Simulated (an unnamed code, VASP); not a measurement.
# TiSe2 in two plane-wave programs

One calculation is typed for both programs; each brings its own data sets. How far apart do they land? The cell is taken from a series of runs on this material, whose earlier steps may have relaxed, scaled, displaced or heated it; both programs get it as it stands.

Method: plane waves, with VASP 6.6.1 beside it; PBE, in the unnamed code.

### Step 1. The structure

The cell holds 3 atoms: 1 Ti and 2 Se. Cell: a = 3.494 Å, b = 3.546 Å, c = 30.460 Å, α = 90.0°, β = 90.0°, γ = 119.5°. Vacuum lies along c.

Structure file:

```xyz
3
Lattice="3.4936 0.0000 0.0000 -1.7468 3.0860 0.0000 0.0000 0.0000 30.4600" Properties=species:S:1:pos:R:3
Ti    0.0000    2.0630   10.0000
Se    1.7468    1.0259   11.6102
Se    1.7468    1.0259    8.3898
```

### Step 2. VASP: zone-centre phonons, PBE, pair 1

Second derivatives magnify differences that forces hide, and they need a tight electronic threshold.

Lines of VASP's logs that name or quote its potential files are left out.

Contents of INCAR:

```
SYSTEM = TiSe2
PREC = Accurate
ENCUT = 500
EDIFF = 1E-08
NELM = 120
ISMEAR = 0
SIGMA = 0.01
LREAL = .FALSE.
ALGO = Normal
GGA = PE
NBANDS = 18
LASPH = .TRUE.
LORBIT = 11
LWAVE = .FALSE.
LCHARG = .FALSE.
ISIF = 2
IBRION = 8
GGA_COMPAT = .FALSE.
EFERMI = MIDGAP
NELMDL = -8
KPAR = 2
```

Contents of POSCAR:

```
TiSe2
1.0
    3.4935676251      0.0000000000      0.0000000000
   -1.7467838126      3.0860286794      0.0000000000
    0.0000000000      0.0000000000     30.4600000000
Ti Se
1 2
Direct
    0.3342405344      0.6684810688      0.3282994091
    0.6662130661      0.3324261323      0.3811624790
    0.6662130661      0.3324261323      0.2754363392
```

Contents of KPOINTS:

```
Automatic mesh
0
Gamma
9 9 1
0 0 0
```

Potentials, in the order of the species: Ti_sv and Se (PBE family, release 64).

The run is started by

```bash
$ mpirun -np 2 vasp_std
```

Numbers of over 12 decimals in the logs are rounded to 6 here.

Output:

```text
[banner, memory and clock lines left out]
running    2 mpi-ranks, on    1 nodes
 distrk:  each k-point on    1 cores,    2 groups
 distr:  one band on    1 cores,    1 groups

 POSCAR found type information on POSCAR TiSe
 POSCAR found :  2 types and       3 ions
 LDA part: xc-table for (Slater+PW92), standard interpolation
 POSCAR, INCAR and KPOINTS ok, starting setup
 FFT: planning ... GRIDC
 FFT: planning ... GRID_SOFT
 FFT: planning ... GRID
 WAVECAR not read
 entering main loop
       N       E                     dE             d eps       ncg     rms          rms(c)
DAV:   1     0.164333654755E+03    0.16433E+03   -0.10256E+04  1100   0.959E+02
DAV:   2     0.343191784584E+01   -0.16090E+03   -0.15759E+03  1214   0.231E+02
DAV:   3    -0.198625348448E+02   -0.23294E+02   -0.23101E+02  1570   0.820E+01
DAV:   4    -0.209410101570E+02   -0.10785E+01   -0.10752E+01  1292   0.167E+01
DAV:   5    -0.210227054644E+02   -0.81695E-01   -0.81645E-01  1354   0.357E+00
DAV:   6    -0.210236915454E+02   -0.98608E-03   -0.98602E-03  1248   0.471E-01
DAV:   7    -0.210237175163E+02   -0.25971E-04   -0.25970E-04  1376   0.685E-02
DAV:   8    -0.210237177435E+02   -0.22717E-06   -0.22711E-06  1272   0.706E-03    0.120E+01
DAV:   9    -0.202854472779E+02    0.73827E+00   -0.39414E+01  1134   0.439E+01    0.156E+01
DAV:  10    -0.185991625407E+02    0.16863E+01   -0.49305E+01  1182   0.416E+01    0.629E+00
DAV:  11    -0.178265246492E+02    0.77264E+00   -0.32017E+00  1036   0.145E+01    0.130E+00
DAV:  12    -0.178430127961E+02   -0.16488E-01   -0.19719E-01  1266   0.287E+00    0.121E+00
DAV:  13    -0.178338583594E+02    0.91544E-02   -0.50924E-02  1102   0.187E+00    0.207E-01
DAV:  14    -0.178338364030E+02    0.21956E-04   -0.16838E-03  1092   0.364E-01    0.189E-01
[...]
DAV:  24    -0.178334924088E+02   -0.57400E-05   -0.42902E-07   992   0.398E-03    0.620E-04
DAV:  25    -0.178334939013E+02   -0.14925E-05   -0.42103E-08   934   0.142E-03    0.221E-04
DAV:  26    -0.178334958792E+02   -0.19779E-05   -0.65005E-08   876   0.814E-04    0.204E-04
DAV:  27    -0.178334960867E+02   -0.20751E-06   -0.12000E-09   896   0.283E-04    0.966E-05
DAV:  28    -0.178334965684E+02   -0.48166E-06   -0.48819E-09   832   0.210E-04    0.737E-05
DAV:  29    -0.178334966188E+02   -0.50443E-07    0.87581E-10   604   0.137E-04    0.321E-05
DAV:  30    -0.178334966679E+02   -0.49109E-07    0.84028E-10   658   0.897E-05    0.257E-05
DAV:  31    -0.178334966726E+02   -0.46889E-08    0.12404E-09   550   0.465E-05
   1 F= -.17833497E+02 E0= -.17833497E+02  d E =0.000000E+00
 Linear response reoptimize wavefunctions to high precision
DAV:   1    -0.178334966751E+02   -0.24665E-08    0.12400E-09   568   0.270E-05
DAV:   2    -0.178334966751E+02    0.54570E-11    0.12615E-09   546   0.119E-05
DAV:   3    -0.178334966751E+02   -0.36380E-11    0.12700E-09   532   0.480E-06
 Linear response DOF=           6
 Linear response progress:
  Degree of freedom:   1/  6
       N       E                     dE             d eps       ncg     rms          rms(c)
RMM:   1    -0.721434238775E+00   -0.72143E+00    0.10738E+01  1505   0.131E+02
RMM:   2    -0.696302225642E+00    0.25132E-01   -0.28564E-01  2433   0.425E+00    0.218E-01
RMM:   3    -0.693613579533E+00    0.26886E-02   -0.21942E-02  2748   0.917E-01    0.114E-01
RMM:   4    -0.693741110578E+00   -0.12753E-03   -0.16041E-02  3051   0.475E-01    0.363E-02
RMM:   5    -0.695181466873E+00   -0.14404E-02   -0.96653E-04  3116   0.160E-01    0.158E-02
RMM:   6    -0.695761208867E+00   -0.57974E-03   -0.34530E-04  3099   0.737E-02    0.781E-03
RMM:   7    -0.695765918583E+00   -0.47097E-05   -0.42209E-05  3134   0.319E-02    0.223E-03
RMM:   8    -0.695750712924E+00    0.15206E-04   -0.11999E-05  3421   0.148E-02    0.119E-03
RMM:   9    -0.695792245951E+00   -0.41533E-04   -0.26522E-06  3368   0.667E-03    0.300E-04
RMM:  10    -0.695788800015E+00    0.34459E-05   -0.79382E-07  3492   0.315E-03    0.108E-04
RMM:  11    -0.695788910633E+00   -0.11062E-06   -0.80311E-07  3389   0.170E-03    0.102E-04
RMM:  12    -0.695794527146E+00   -0.56165E-05   -0.31042E-07  3272   0.908E-04    0.572E-05
[...]
RMM:  16    -0.700819321475E+00   -0.95066E-06   -0.10426E-06  1972   0.400E-04    0.994E-06
RMM:  17    -0.700819422367E+00   -0.10089E-06   -0.92789E-07  2009   0.327E-04    0.522E-06
RMM:  18    -0.700819263809E+00    0.15856E-06   -0.83417E-07  2041   0.276E-04    0.786E-06
RMM:  19    -0.700819329246E+00   -0.65437E-07   -0.76530E-07  1955   0.238E-04    0.618E-06
RMM:  20    -0.700819333782E+00   -0.45362E-08   -0.69859E-07  2102   0.207E-04    0.721E-06
RMM:  21    -0.700819353226E+00   -0.19444E-07   -0.77605E-07  2020   0.181E-04    0.879E-06
RMM:  22    -0.700819371943E+00   -0.18717E-07   -0.62853E-07  1894   0.162E-04    0.104E-05
RMM:  23    -0.700819378857E+00   -0.69143E-08   -0.66341E-07  1441   0.145E-04    0.131E-05
RMM:  24    -0.700819384546E+00   -0.56889E-08   -0.57354E-07  1328   0.131E-04    0.162E-05
RMM:  25    -0.700819386016E+00   -0.14701E-08   -0.52696E-07   886   0.119E-04    0.185E-05
RMM:  26    -0.700819324647E+00    0.61369E-07   -0.50003E-07  1837   0.110E-04    0.183E-05
RMM:  27    -0.700819328705E+00   -0.40574E-08   -0.45137E-07  2018   0.101E-04    0.168E-05
 first order change of Fermi-energy  -0.96766E+00
[...]
RMM:  13    -0.782356450731E+00    0.54558E-05   -0.29314E-06  1909   0.269E-03    0.100E-04
RMM:  14    -0.782353274027E+00    0.31767E-05   -0.23835E-06  1887   0.210E-03    0.786E-05
[...]
RMM:  25    -0.782355331905E+00    0.36806E-08   -0.48030E-06  1690   0.276E-04    0.520E-05
RMM:  26    -0.782355340702E+00   -0.87965E-08   -0.40076E-06  1662   0.244E-04    0.602E-05
RMM:  27    -0.782355346923E+00   -0.62215E-08   -0.30542E-06  1275   0.217E-04    0.653E-05
RMM:  28    -0.782355345418E+00    0.15058E-08   -0.22292E-06  1293   0.196E-04    0.663E-05
RMM:  29    -0.782355362520E+00   -0.17102E-07   -0.14292E-06  2351   0.190E-04    0.476E-05
RMM:  30    -0.782355335252E+00    0.27268E-07   -0.14470E-06  2004   0.165E-04    0.469E-05
RMM:  31    -0.782355331099E+00    0.41529E-08   -0.84923E-07  2041   0.153E-04    0.439E-05
RMM:  32    -0.782355320342E+00    0.10757E-07   -0.15141E-06  1785   0.138E-04    0.439E-05
 first order change of Fermi-energy  -0.12133E-03
 force on displaced ion       1 direction 3 :  -0.000   0.003 -11.235
 Linear response progress:
  Degree of freedom:   4/  6
       N       E                     dE             d eps       ncg     rms          rms(c)
RMM:   1    -0.793171828693E-01   -0.79317E-01    0.24047E-04  3622   0.141E+00
RMM:   2    -0.751297679813E-01    0.41874E-02   -0.44627E-03  2830   0.358E-01    0.723E-02
RMM:   3    -0.755161018514E-01   -0.38633E-03   -0.11103E-03  3360   0.135E-01    0.437E-02
RMM:   4    -0.760682319268E-01   -0.55213E-03   -0.32766E-04  3278   0.839E-02    0.780E-03
RMM:   5    -0.760302713819E-01    0.37961E-04   -0.97860E-05  3741   0.376E-02    0.501E-03
RMM:   6    -0.760271876951E-01    0.30837E-05   -0.19871E-05  3774   0.164E-02    0.229E-03
RMM:   7    -0.760398675176E-01   -0.12680E-04   -0.47290E-06  3772   0.767E-03    0.130E-03
RMM:   8    -0.760429782043E-01   -0.31107E-05   -0.64043E-06  3683   0.400E-03    0.915E-04
RMM:   9    -0.760463404547E-01   -0.33623E-05    0.30986E-06  3635   0.229E-03    0.254E-04
RMM:  10    -0.760466231302E-01   -0.28268E-06    0.12872E-06  3909   0.125E-03    0.916E-05
RMM:  11    -0.760466277116E-01   -0.45814E-08    0.10167E-06  3935   0.599E-04    0.416E-05
RMM:  12    -0.760466259666E-01    0.17449E-08    0.15231E-07  3911   0.319E-04    0.196E-05
RMM:  13    -0.760465640107E-01    0.61956E-07    0.21152E-07  3908   0.181E-04    0.160E-05
RMM:  14    -0.760465018898E-01    0.62121E-07   -0.10632E-07  3882   0.103E-04    0.694E-06
RMM:  15    -0.760465203223E-01   -0.18433E-07    0.32138E-08  3923   0.608E-05    0.406E-06
RMM:  16    -0.760465183550E-01    0.19673E-08   -0.23877E-08  4003   0.348E-05    0.281E-06
 first order change of Fermi-energy  -0.39399E-03
 force on displaced ion       2 direction 1 :  -2.121   0.026  -0.002
 Linear response progress:
  Degree of freedom:   5/  6
       N       E                     dE             d eps       ncg     rms          rms(c)
RMM:   1    -0.799859945781E-01   -0.79986E-01    0.88382E-04  2198   0.141E+00
RMM:   2    -0.756833617604E-01    0.43026E-02   -0.45208E-03  1755   0.356E-01    0.722E-02
RMM:   3    -0.760584886828E-01   -0.37513E-03   -0.11012E-03  2048   0.134E-01    0.436E-02
RMM:   4    -0.765923673429E-01   -0.53388E-03   -0.30635E-04  1931   0.852E-02    0.115E-02
RMM:   5    -0.765869936607E-01    0.53737E-05   -0.91840E-05  2081   0.460E-02    0.933E-03
RMM:   6    -0.765572603563E-01    0.29733E-04   -0.17000E-05  2112   0.218E-02    0.339E-03
RMM:   7    -0.765646617170E-01   -0.74014E-05   -0.33529E-06  2340   0.107E-02    0.169E-03
RMM:   8    -0.765732091767E-01   -0.85475E-05   -0.97244E-07  2274   0.474E-03    0.727E-04
RMM:   9    -0.765761971171E-01   -0.29879E-05    0.33813E-06  2367   0.244E-03    0.345E-04
RMM:  10    -0.765779715197E-01   -0.17744E-05    0.11437E-06  2377   0.126E-03    0.111E-04
RMM:  11    -0.765772834555E-01    0.68806E-06    0.20991E-06  2352   0.673E-04    0.727E-05
RMM:  12    -0.765774498385E-01   -0.16638E-06   -0.77836E-07  2406   0.375E-04    0.218E-05
RMM:  13    -0.765775037885E-01   -0.53950E-07    0.50481E-07  2387   0.206E-04    0.139E-05
RMM:  14    -0.765775074314E-01   -0.36429E-08   -0.87313E-08  2372   0.111E-04    0.649E-06
 first order change of Fermi-energy   0.48367E+00
 force on displaced ion       2 direction 2 :   0.000  -2.289   0.128
 Linear response progress:
  Degree of freedom:   6/  6
       N       E                     dE             d eps       ncg     rms          rms(c)
RMM:   1    -0.127060860210E+00   -0.12706E+00    0.12938E-02  2163   0.152E+00
RMM:   2    -0.121934942690E+00    0.51259E-02   -0.46114E-03  1800   0.350E-01    0.122E-01
RMM:   3    -0.122092611154E+00   -0.15767E-03   -0.87896E-04  1750   0.216E-01    0.122E-01
RMM:   4    -0.121991078220E+00    0.10153E-03   -0.41957E-04  1783   0.157E-01    0.530E-02
RMM:   5    -0.122085282974E+00   -0.94205E-04   -0.20280E-04  2018   0.723E-02    0.195E-02
RMM:   6    -0.122116944160E+00   -0.31661E-04   -0.57789E-05  2132   0.426E-02    0.115E-02
RMM:   7    -0.122105555669E+00    0.11388E-04   -0.22996E-05  2161   0.217E-02    0.381E-03
RMM:   8    -0.122106830904E+00   -0.12752E-05    0.34512E-07  2224   0.101E-02    0.143E-03
RMM:   9    -0.122108926929E+00   -0.20960E-05   -0.24618E-06  2321   0.472E-03    0.944E-04
RMM:  10    -0.122109841604E+00   -0.91467E-06   -0.19108E-06  2205   0.271E-03    0.316E-04
RMM:  11    -0.122109712250E+00    0.12935E-06   -0.10114E-06  2311   0.131E-03    0.244E-04
RMM:  12    -0.122109869786E+00   -0.15754E-06   -0.14885E-06  2067   0.883E-04    0.140E-04
RMM:  13    -0.122110304901E+00   -0.43511E-06   -0.80138E-07  2113   0.572E-04    0.128E-04
RMM:  14    -0.122110620752E+00   -0.31585E-06   -0.70138E-07  2311   0.320E-04    0.560E-05
RMM:  15    -0.122110856012E+00   -0.23526E-06    0.47832E-07  2273   0.171E-04    0.451E-05
RMM:  16    -0.122110971720E+00   -0.11571E-06   -0.48128E-08  2180   0.137E-04    0.141E-05
RMM:  17    -0.122110996385E+00   -0.24665E-07   -0.17054E-08  2207   0.906E-05    0.273E-05
RMM:  18    -0.122111024003E+00   -0.27618E-07   -0.18576E-07  2314   0.466E-05    0.172E-05
RMM:  19    -0.122111045759E+00   -0.21756E-07   -0.77200E-08  2146   0.353E-05    0.494E-06
RMM:  20    -0.122111052089E+00   -0.63308E-08   -0.33014E-08  2129   0.230E-05    0.372E-06
 first order change of Fermi-energy  -0.16766E+00
 force on displaced ion       2 direction 3 :  -0.000   0.167  -9.272
 Linear response finished
```

From OUTCAR (step 2):

```text
ion  position               nearest neighbor table
   1  0.334  0.668  0.328-   2 2.59   3 2.59   2 2.59   3 2.59   2 2.61   3 2.61
   2  0.666  0.332  0.381-   1 2.59   1 2.59   1 2.61
   3  0.666  0.332  0.275-   1 2.59   1 2.59   1 2.61

  LATTYP: Found a base centered orthorhombic cell.
 ALAT       =     3.4935676251
 B/A-ratio  =     1.7666918237
 C/A-ratio  =     8.7188808887

 Subroutine GETGRP returns: Found  4 space group operations
 (whereof  2 operations were pure point group operations)

The static configuration has the point symmetry C_1h.
 The point group associated with its full space group is C_2v.

 Found     25 irreducible k-points:

   k-points           NKPTS =     25   k-points in BZ     NKDIM =     25   number of bands    NBANDS=     18

   dimension x,y,z NGX =    28 NGY =   28 NGZ =  224
   dimension x,y,z NGXF=    56 NGYF=   56 NGZF=  448

   ENCUT  =  500.0 eV  36.75 Ry    6.06 a.u.   6.37  6.47 55.54*2*pi/ulx,y,z

   NELECT =      24.0000    total number of electrons

 k-points in reciprocal lattice and weights: Automatic mesh
   0.00000000  0.00000000  0.00000000       0.012
   0.11111111  0.00000000  0.00000000       0.049
   0.22222222  0.00000000  0.00000000       0.049
   0.33333333  0.00000000  0.00000000       0.049
   0.44444444  0.00000000  0.00000000       0.049
   0.00000000  0.11111111  0.00000000       0.025
   0.11111111  0.11111111  0.00000000       0.049
   0.22222222  0.11111111  0.00000000       0.049
   0.33333333  0.11111111  0.00000000       0.049
[...]
0.00000000  0.44444444  0.00000000       0.025
   0.11111111  0.44444444  0.00000000       0.025

 average (electrostatic) potential at core
       1 -85.1402       2 -61.3301       3 -61.3301

  Total       -0.2720188     -0.9447494      0.0581946      0.0000000      0.0000000      0.0000000
  in kB       -1.3271211     -4.6092282      0.2839188      0.0000000      0.0000000      0.0000000
  external PRESSURE =      -1.8841435 kB  Pullay stress =       0.0000000 kB

  energy-cutoff  :      500.00
  volume of cell :      328.40
      direct lattice vectors                 reciprocal lattice vectors
     3.493567625  0.000000000  0.000000000     0.286240344  0.162020529  0.000000000
    -1.746783813  3.086028679  0.000000000     0.000000000  0.324041059  0.000000000
     0.000000000  0.000000000 30.460000000     0.000000000  0.000000000  0.032829941

 POSITION                                       TOTAL-FORCE (eV/Angst)
 -----------------------------------------------------------------------------------
     -0.00000      2.06295     10.00000        -0.000000      0.001606      0.000000
      1.74678      1.02588     11.61021         0.000000     -0.000803      0.021809
      1.74678      1.02588      8.38979         0.000000     -0.000803     -0.021809
 -----------------------------------------------------------------------------------
    total drift:                                0.000000      0.000258      0.000004

 Eigenvectors and eigenvalues of the dynamical matrix
 ----------------------------------------------------

   1 f  =    8.644425 THz    54.314523 2PiTHz  288.346976 cm-1    35.750453 meV
             X         Y         Z           dx          dy          dz
     -0.000000  2.062952 10.000000     0.000000   -0.000000   -0.876035
      1.746784  1.025877 11.610209     0.000000   -0.009342    0.340872
      1.746784  1.025877  8.389791    -0.000000    0.009342    0.340872

   2 f  =    6.852190 THz    43.053577 2PiTHz  228.564442 cm-1    28.338366 meV
             X         Y         Z           dx          dy          dz
     -0.000000  2.062952 10.000000    -0.000000    0.867379   -0.000000
      1.746784  1.025877 11.610209     0.000000   -0.337861    0.098371
      1.746784  1.025877  8.389791     0.000000   -0.337861   -0.098371

   3 f  =    6.688543 THz    42.025354 2PiTHz  223.105771 cm-1    27.661578 meV
             X         Y         Z           dx          dy          dz
     -0.000000  2.062952 10.000000    -0.875853   -0.000000   -0.000000
      1.746784  1.025877 11.610209     0.341234    0.000000   -0.000000
      1.746784  1.025877  8.389791     0.341234    0.000000    0.000000

   4 f  =    6.316478 THz    39.687602 2PiTHz  210.695030 cm-1    26.122843 meV
             X         Y         Z           dx          dy          dz
     -0.000000  2.062952 10.000000    -0.000000   -0.121732    0.000000
      1.746784  1.025877 11.610209     0.000000    0.047619    0.700231
      1.746784  1.025877  8.389791     0.000000    0.047619   -0.700231

   5 f  =    1.805354 THz    11.343373 2PiTHz   60.220124 cm-1     7.466340 meV
             X         Y         Z           dx          dy          dz
     -0.000000  2.062952 10.000000    -0.000000   -0.000000   -0.011604
      1.746784  1.025877 11.610209    -0.000000    0.707045    0.004467
      1.746784  1.025877  8.389791     0.000000   -0.707045    0.004467

   6 f  =    1.645976 THz    10.341970 2PiTHz   54.903839 cm-1     6.807205 meV
             X         Y         Z           dx          dy          dz
     -0.000000  2.062952 10.000000     0.000000    0.000000   -0.000000
      1.746784  1.025877 11.610209     0.707107    0.000000    0.000000
      1.746784  1.025877  8.389791    -0.707107   -0.000000    0.000000

   7 f/i=    0.001802 THz     0.011325 2PiTHz    0.060122 cm-1     0.007454 meV
             X         Y         Z           dx          dy          dz
     -0.000000  2.062952 10.000000     0.482577    0.000000   -0.000000
      1.746784  1.025877 11.610209     0.619322    0.000000   -0.000000
      1.746784  1.025877  8.389791     0.619322    0.000000   -0.000000

   8 f/i=    0.002123 THz     0.013339 2PiTHz    0.070817 cm-1     0.008780 meV
             X         Y         Z           dx          dy          dz
     -0.000000  2.062952 10.000000     0.000000   -0.482530    0.000000
      1.746784  1.025877 11.610209     0.000000   -0.619340    0.000175
      1.746784  1.025877  8.389791     0.000000   -0.619340   -0.000175

   9 f/i=    0.002301 THz     0.014457 2PiTHz    0.076751 cm-1     0.009516 meV
             X         Y         Z           dx          dy          dz
     -0.000000  2.062952 10.000000    -0.000000   -0.000000   -0.482108
      1.746784  1.025877 11.610209    -0.000000   -0.000043   -0.619505
      1.746784  1.025877  8.389791    -0.000000    0.000043   -0.619505

 ELASTIC MODULI CONTR FROM IONIC RELAXATION (kBar)
 Direction    XX          YY          ZZ          XY          YZ          ZX
 --------------------------------------------------------------------------------
 XX         -30.6761    -16.3197    -86.3434      0.0000     -0.0000     -0.0000
 YY         -16.3197    -27.1353    -85.1172      0.0000      0.0000      0.0000
 ZZ         -86.3434    -85.1172   -326.2266      0.0000     -0.0000      0.0000
 XY           0.0000      0.0000      0.0000     -9.8260     -0.0000      0.0000
 YZ          -0.0000      0.0000     -0.0000     -0.0000    -28.1889      0.0000
 ZX          -0.0000      0.0000      0.0000     -0.0000      0.0000    -13.1007
 --------------------------------------------------------------------------------
```

This run has no spin polarisation, so a moment on Ti, if there is one, isn't seen. Energies printed during the response cycles are not total energies of the cell.

[end of part 1 of 2]

[Lines on the potential files, build, host, timing and source positions are cut from VASP's logs without a mark.]

[Logs are printed without paths, hosts, clocks, repeated set-up lines and the standing remarks that a program may print on its own settings, such as how far it seeks lower states.]

[Hosts, paths, dates, database ids (printed as entryN), source tags and the programs' standing remarks are cut or masked in the printed files.]

[VASP runs that did not converge can be left out without a line of their own.]
